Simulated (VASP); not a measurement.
Method: PBEsol GGA, VASP's PBE PAW potentials (set 64) (plane waves; VASP).

A VASP calculation is set up with these files.

### INCAR
```
NSW = 40   # most ionic steps
PREC = Accurate
LASPH = .TRUE.   # aspherical one-centre terms
LWAVE = .FALSE.
SYSTEM = ZnO
IBRION = 2   # conjugate gradients
LMAXMIX = 4
NELM = 100   # most electronic steps
LREAL = .FALSE.   # projection in real space or not
ENCUT = 620
ISMEAR = 0   # Gaussian
EDIFF = 1E-6
ALGO = Normal   # blocked Davidson
GGA = PS   # PBEsol
PSTRESS = 50   # kbar
LCHARG = .FALSE.
EDIFFG = -0.02   # ionic stop
ISIF = 3
SIGMA = 0.05   # width (eV)
```

KPOINTS:
```
Automatic mesh
0
Gamma
8 8 5
0 0 0
```

**POSCAR**
```
ZnO
1
    3.1984782671     0.0000000000     0.0000000000
   -1.5992391336     2.7699638567    -0.0000000000
    0.0000000000     0.0000000000     5.1775791294
Zn O
2 2
Direct
  0.3333330000   0.6666670000   0.9985530149
  0.6666670000   0.3333330000   0.4985530149
  0.3333330000   0.6666670000   0.3764469851
  0.6666670000   0.3333330000   0.8764469851
```

POTCAR, in this order: Zn O (PBE.64 set). Program: vasp_std.

Output

### OUTCAR
```
 ion  position               nearest neighbor table
   1  0.333  0.667  0.999-   4 1.95   4 1.95   4 1.95   3 1.96
   2  0.667  0.333  0.499-   3 1.95   3 1.95   3 1.95   4 1.96
   3  0.333  0.667  0.376-   2 1.95   2 1.95   2 1.95   1 1.96
   4  0.667  0.333  0.876-   1 1.95   1 1.95   1 1.95   2 1.96
  LATTYP: Found a hexagonal cell.
 ALAT       =     3.1984782671
 C/A-ratio  =     1.6187632671
 Subroutine PRICEL returns:
 Original cell was already a primitive cell.
 Subroutine GETGRP returns: Found 12 space group operations
The static configuration has the point symmetry C_3v.
 The point group associated with its full space group is C_6v.
The dynamic configuration has the point symmetry C_3v.
 Subroutine INISYM returns: Found 12 space group operations
 Subroutine IBZKPT returns following result:
 Found     30 irreducible k-points:

 Following reciprocal coordinates:
            Coordinates               Weight
  0.000000  0.000000  0.000000      1.000000
  0.125000  0.000000  0.000000      6.000000
  0.250000  0.000000  0.000000      6.000000
  0.375000  0.000000  0.000000      6.000000
  0.500000  0.000000  0.000000      3.000000
  0.125000  0.125000  0.000000      6.000000
  0.250000  0.125000  0.000000     12.000000
  0.375000  0.125000  0.000000     12.000000
  0.250000  0.250000  0.000000      6.000000
  0.375000  0.250000  0.000000      6.000000
  0.000000  0.000000  0.200000      2.000000
  0.125000  0.000000  0.200000     12.000000
  0.250000  0.000000  0.200000     12.000000
  0.375000  0.000000  0.200000     12.000000
  0.500000  0.000000  0.200000      6.000000
  0.125000  0.125000  0.200000     12.000000
  0.250000  0.125000  0.200000     24.000000
  0.375000  0.125000  0.200000     24.000000
  0.250000  0.250000  0.200000     12.000000
  0.375000  0.250000  0.200000     12.000000
  0.000000  0.000000  0.400000      2.000000
  0.125000  0.000000  0.400000     12.000000
  0.250000  0.000000  0.400000     12.000000
  0.375000  0.000000  0.400000     12.000000
  0.500000  0.000000  0.400000      6.000000
  0.125000  0.125000  0.400000     12.000000
  0.250000  0.125000  0.400000     24.000000
  0.375000  0.125000  0.400000     24.000000
  0.250000  0.250000  0.400000     12.000000
  0.375000  0.250000  0.400000     12.000000
   k-points           NKPTS =     30   k-points in BZ     NKDIM =     30   number of bands    NBANDS=     22
   number of dos      NEDOS =    301   number of ions     NIONS =      4
   total plane-waves  NPLWV =  32928
   dimension x,y,z NGX =    28 NGY =   28 NGZ =   42
   dimension x,y,z NGXF=    56 NGYF=   56 NGZF=   84
   ions per type =               2   2
   PREC   = accura    normal or accurate (medium, high low for compatibility)
   ISTART =      0    job   : 0-new  1-cont  2-samecut
   ICHARG =      2    charge: 1-file 2-atom 10-const
   ISPIN  =      1    spin polarized calculation?
   LNONCOLLINEAR =      F non collinear calculations
   LSORBIT =      F    spin-orbit coupling
   INIWAV =      1    electr: 0-lowe 1-rand  2-diag
   ENCUT  =  620.0 eV  45.57 Ry    6.75 a.u.   6.49  6.49 10.51*2*pi/ulx,y,z
   NELM   =    100;   NELMIN=  2; NELMDL= -5     # of ELM steps
   EDIFF  = 0.1E-05   stopping-criterion for ELM
   LREAL  =      F    real-space projection
   NLSPLINE    = F    spline interpolate recip. space projectors
   LMAXMIX     =    4 max onsite mixed and CHGCAR
   VOSKOWN=      0    Vosko Wilk Nusair interpolation
   EDIFFG = -.2E-01   stopping-criterion for IOM
   NSW    =     40    number of steps for IOM
   NBLOCK =      1;   KBLOCK =     40    inner block; outer block
   IBRION =      2    ionic relax: 0-MD 1-quasi-New 2-CG
   NFREE  =      1    steps in history (QN), initial steepest desc. (CG)
...
```

OSZICAR:
```
       N       E                     dE             d eps       ncg     rms          rms(c)
DAV:   1     0.309249669486E+03    0.30925E+03   -0.20773E+04  1320   0.270E+03
DAV:   2     0.106180647733E+02   -0.29863E+03   -0.28711E+03  1416   0.485E+02
DAV:   3    -0.215379539975E+02   -0.32156E+02   -0.31894E+02  1542   0.165E+02
DAV:   4    -0.221923044515E+02   -0.65435E+00   -0.65339E+00  1488   0.248E+01
DAV:   5    -0.221972206306E+02   -0.49162E-02   -0.49159E-02  1524   0.207E+00    0.154E+01
DAV:   6    -0.192950231873E+02    0.29022E+01   -0.10047E+01  2354   0.706E+01    0.100E+01
DAV:   7    -0.194322030914E+02   -0.13718E+00   -0.23178E+00  1364   0.182E+01    0.584E+00
DAV:   8    -0.194426159185E+02   -0.10413E-01   -0.71556E-01  1998   0.855E+00    0.171E+00
DAV:   9    -0.193873803410E+02    0.55236E-01   -0.15279E-01  2100   0.728E+00    0.355E-01
DAV:  10    -0.193900423018E+02   -0.26620E-02   -0.51175E-02  1364   0.176E+00    0.142E-01
DAV:  11    -0.193899153126E+02    0.12699E-03   -0.20025E-03  1882   0.821E-01    0.353E-02
DAV:  12    -0.193899439344E+02   -0.28622E-04   -0.25586E-04  1606   0.360E-01    0.139E-02
DAV:  13    -0.193899470730E+02   -0.31385E-05   -0.20461E-05  1500   0.923E-02    0.790E-03
DAV:  14    -0.193899479429E+02   -0.86995E-06   -0.31478E-06  1294   0.233E-02
   1 F= -.17958407E+02 E0= -.17958407E+02  d E =-.179584E+02
```

**OUTCAR**
```
------------------------ aborting loop because EDIFF is reached ----------------------------------------
  FORCE on cell =-STRESS in cart. coord.  units (eV):
  Direction    XX          YY          ZZ          XY          YZ          ZX
  --------------------------------------------------------------------------------------
  Total        1.4057162      1.4057166      1.3689622     -0.0000000      0.0000000      0.0000000
  in kB       49.0980190     49.0980340     47.8142991     -0.0000000      0.0000000      0.0000000
  external PRESSURE =      -1.3298826 kB  Pullay stress =      50.0000000 kB
  volume of cell :       45.87
      direct lattice vectors                 reciprocal lattice vectors
     3.198478267  0.000000000  0.000000000     0.312648677  0.180507770  0.000000000
    -1.599239134  2.769963857  0.000000000     0.000000000  0.361015541  0.000000000
     0.000000000  0.000000000  5.177579129     0.000000000  0.000000000  0.193140457
  FREE ENERGIE OF THE ION-ELECTRON SYSTEM (eV)
  ---------------------------------------------------
  free  energy   TOTEN  =       -19.3899479429 eV

  energy  without entropy=      -19.3899479429  energy(sigma->0) =      -19.38994794
  enthalpy is  TOTEN    =       -17.9584073305 eV   P V=        1.4315406124

 reached required accuracy - stopping structural energy minimisation
```
(Selected blocks of OUTCAR.)

**OUTCAR**
```
 val. band max:        1.3981043063   @ k =   0.0000   0.0000   0.0000

 cond. band min:       2.1229673361   @ k =   0.0000   0.0000   0.0000


 Fermi energy:         1.6049776747

 k-point     1 :       0.0000    0.0000    0.0000
  band No.  band energies     occupation
      1     -16.9593      2.00000
      2     -16.1642      2.00000
      3      -4.6447      2.00000
      4      -4.5099      2.00000
      5      -4.5098      2.00000
      6      -4.4799      2.00000
      7      -4.3013      2.00000
      8      -4.3013      2.00000
      9      -3.1972      2.00000
     10      -3.1972      2.00000
     11      -2.9652      2.00000
     12      -2.9652      2.00000
     13      -2.6828      2.00000
     14       0.5512      2.00000
     15       0.5512      2.00000
     16       1.2963      2.00000
     17       1.3981      2.00000
     18       1.3981      2.00000
     19       2.1230      0.00000
     20       6.6637      0.00000
     21       9.5641      0.00000
     22      14.3927      0.00000

 k-point     2 :       0.1250    0.0000    0.0000
  band No.  band energies     occupation
      1     -16.8653      2.00000
      2     -16.1222      2.00000
      3      -4.6363      2.00000
      4      -4.4921      2.00000
      5      -4.4589      2.00000
      6      -4.4281      2.00000
      7      -4.3063      2.00000
      8      -4.2275      2.00000
      9      -3.2382      2.00000
     10      -3.2011      2.00000
     11      -2.9571      2.00000
     12      -2.9118      2.00000
     13      -2.6998      2.00000
     14      -0.0226      2.00000
     15       0.3354      2.00000
     16       0.5793      2.00000
     17       1.1869      2.00000
     18       1.2821      2.00000
     19       3.1565      0.00000
     20       7.3136      0.00000
     21       9.5439      0.00000
     22      12.9262      0.00000

 k-point     3 :       0.2500    0.0000    0.0000
  band No.  band energies     occupation
      1     -16.6225      2.00000
...
```

The structure was generated: ZnO was put into the wurtzite type (P6_3mc), which need not be its known phase. It was relaxed first under an external pressure of 5 GPa.
